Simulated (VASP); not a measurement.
A convergence study with VASP on NiAl (CsCl type): one setting is varied, all else stays as given below, so the limit is that of these other settings. The cell's lengths are 1 % over those of the tabulated start and one atom is moved, so it is off equilibrium.

```yaml
crystal:
  lattice:
    - [2.91890, 0.00000, 0.00000]
    - [0.00000, 2.91890, 0.00000]
    - [0.00000, 0.00000, 2.91890]
  atoms:
    - { symbol: Al, position: [0.50000, 0.50000, 0.50000] }
    - { symbol: Ni, position: [0.02076, 0.00000, 0.00000] }
```

Level of theory: PBE GGA, VASP's PBE PAW potentials (set 64) (plane waves; VASP). The tightest run used: 1000 eV cut-off, 14×14×14 Γ-centred mesh, first-order Methfessel-Paxton smearing of 0.10 eV, potentials Al Ni.

The settings run are ENCUT = 150; ENCUT = 200; ENCUT = 250; ENCUT = 300; ENCUT = 350; ENCUT = 400; ENCUT = 450; ENCUT = 500; ENCUT = 550; ENCUT = 600; ENCUT = 650; ENCUT = 700; ENCUT = 750; ENCUT = 800; ENCUT = 850; ENCUT = 1000. From which on does the energy per atom stay within 0.005 eV/atom of the tightest run?

From ENCUT = 300 on: it is off by 0.0023 there and by no more than 0.005 in any finer run, while ENCUT = 250 is off by 0.0138.
```json
[
 {"setting": "ENCUT = 150", "E (eV/atom)": "-2.5728", "pressure (GPa)": "-312.56", "largest force (eV/Å)": "0.336", "plane waves": "112", "difference judged (eV/atom)": "2.6868"},
 {"setting": "ENCUT = 200", "E (eV/atom)": "-5.0280", "pressure (GPa)": "-53.55", "largest force (eV/Å)": "0.256", "plane waves": "174", "difference judged (eV/atom)": "0.2316"},
 {"setting": "ENCUT = 250", "E (eV/atom)": "-5.2458", "pressure (GPa)": "-8.90", "largest force (eV/Å)": "0.310", "plane waves": "251", "difference judged (eV/atom)": "0.0138"},
 {"setting": "ENCUT = 300", "E (eV/atom)": "-5.2619", "pressure (GPa)": "-3.80", "largest force (eV/Å)": "0.311", "plane waves": "304", "difference judged (eV/atom)": "0.0023"},
 {"setting": "ENCUT = 350", "E (eV/atom)": "-5.2618", "pressure (GPa)": "-4.02", "largest force (eV/Å)": "0.310", "plane waves": "386", "difference judged (eV/atom)": "0.0022"},
 {"setting": "ENCUT = 400", "E (eV/atom)": "-5.2600", "pressure (GPa)": "-4.04", "largest force (eV/Å)": "0.309", "plane waves": "468", "difference judged (eV/atom)": "0.0004"},
 {"setting": "ENCUT = 450", "E (eV/atom)": "-5.2596", "pressure (GPa)": "-3.85", "largest force (eV/Å)": "0.308", "plane waves": "554", "difference judged (eV/atom)": "0.0000"},
 {"setting": "ENCUT = 500", "E (eV/atom)": "-5.2596", "pressure (GPa)": "-3.75", "largest force (eV/Å)": "0.308", "plane waves": "651", "difference judged (eV/atom)": "0.0001"},
 {"setting": "ENCUT = 550", "E (eV/atom)": "-5.2596", "pressure (GPa)": "-3.77", "largest force (eV/Å)": "0.308", "plane waves": "740", "difference judged (eV/atom)": "0.0000"},
 {"setting": "ENCUT = 600", "E (eV/atom)": "-5.2596", "pressure (GPa)": "-3.79", "largest force (eV/Å)": "0.308", "plane waves": "858", "difference judged (eV/atom)": "0.0000"},
 {"setting": "ENCUT = 650", "E (eV/atom)": "-5.2595", "pressure (GPa)": "-3.78", "largest force (eV/Å)": "0.308", "plane waves": "968", "difference judged (eV/atom)": "0.0001"},
 {"setting": "ENCUT = 700", "E (eV/atom)": "-5.2596", "pressure (GPa)": "-3.75", "largest force (eV/Å)": "0.308", "plane waves": "1064", "difference judged (eV/atom)": "0.0000"},
 {"setting": "ENCUT = 750", "E (eV/atom)": "-5.2596", "pressure (GPa)": "-3.74", "largest force (eV/Å)": "0.308", "plane waves": "1189", "difference judged (eV/atom)": "0.0000"},
 {"setting": "ENCUT = 800", "E (eV/atom)": "-5.2596", "pressure (GPa)": "-3.74", "largest force (eV/Å)": "0.308", "plane waves": "1328", "difference judged (eV/atom)": "0.0000"},
 {"setting": "ENCUT = 850", "E (eV/atom)": "-5.2596", "pressure (GPa)": "-3.75", "largest force (eV/Å)": "0.308", "plane waves": "1421", "difference judged (eV/atom)": "0.0000"},
 {"setting": "ENCUT = 1000", "E (eV/atom)": "-5.2596", "pressure (GPa)": "-3.74", "largest force (eV/Å)": "0.308", "plane waves": "1809", "difference judged (eV/atom)": "0.0000"}
]
```

Left out are rungs that failed or repeat a setting and relaxations that didn't move; long series are thinned to 24 rows.

The compound is NiAl in the CsCl type structure. The cell was not relaxed at this level, it is distorted from the ideal structure. The run is not spin-polarised, so no magnetic state was tried. The electron count is odd and the run is not spin-polarised, which forces a metal.
